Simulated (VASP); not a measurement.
Level of theory: PBEsol GGA, VASP's PBE PAW potentials (set 64) (plane waves; VASP).

A VASP calculation is set up with these files.

### POSCAR
```
KMgF3
4.0247250
  1.0000000026   0.0000000000   0.0000000000
  0.0000000000   1.0000000026   0.0000000000
  0.0000000000   0.0000000000   1.0000000026
K Mg F
1 1 3
direct
  0.0000000000   0.0000000000   0.0000000000
  0.5000000000   0.5000000000   0.5000000000
  0.5000000000   0.0000000000   0.5000000000
  0.0000000000   0.5000000000   0.5000000000
  0.5000000000   0.5000000000   0.0000000000
```

**INCAR**
```
! general
SYSTEM=KMgF3
PREC  =Accurate
ENCUT =520
LREAL =.FALSE.
LASPH =.TRUE.   ! aspherical one-centre terms

! electronic loop
EDIFF =1E-7   ! SCF stop (eV)
NELM  =100
ALGO  =Normal

! smearing
ISMEAR=0
SIGMA =0.05   ! width (eV)

! functional
GGA   =PS

! ions
ISIF  =2

! output
LWAVE =.FALSE.
LCHARG=.FALSE.
```

File KPOINTS:
```
Regular mesh
0
G
6 6 6
```

POTCAR, in this order: K_sv Mg F (PBE.64 set). Program: vasp_std.

Q: Estimate the energy per atom (σ→0), pressure, band gap (on the k-mesh).

A: 
The energy per atom (σ→0) comes out as -487.3 kJ/mol of atoms and the band gap (on the k-mesh) comes out as 6.91 eV. The pressure comes out as -2.09 GPa.

File OSZICAR:
```
...
DAV:   9    -0.252535995274E+02   -0.65817E-04   -0.12998E-02  1096   0.818E-01    0.127E-01
DAV:  10    -0.252537294340E+02   -0.12991E-03   -0.95480E-04  1012   0.245E-01    0.801E-02
DAV:  11    -0.252537861823E+02   -0.56748E-04   -0.31299E-04   940   0.135E-01    0.334E-02
DAV:  12    -0.252537676085E+02    0.18574E-04   -0.11296E-04   940   0.745E-02    0.360E-03
DAV:  13    -0.252537677285E+02   -0.12000E-06   -0.12847E-06   976   0.946E-03    0.264E-03
DAV:  14    -0.252537673614E+02    0.36710E-06   -0.33596E-07   916   0.447E-03    0.161E-03
DAV:  15    -0.252537674272E+02   -0.65769E-07   -0.21734E-08   636   0.125E-03
   1 F= -.25253767E+02 E0= -.25253767E+02  d E =-.447403E-11
```

The compound is KMgF3 in the cubic perovskite structure. This cell is one point of a volume scan, at 1.03 of the reference volume.
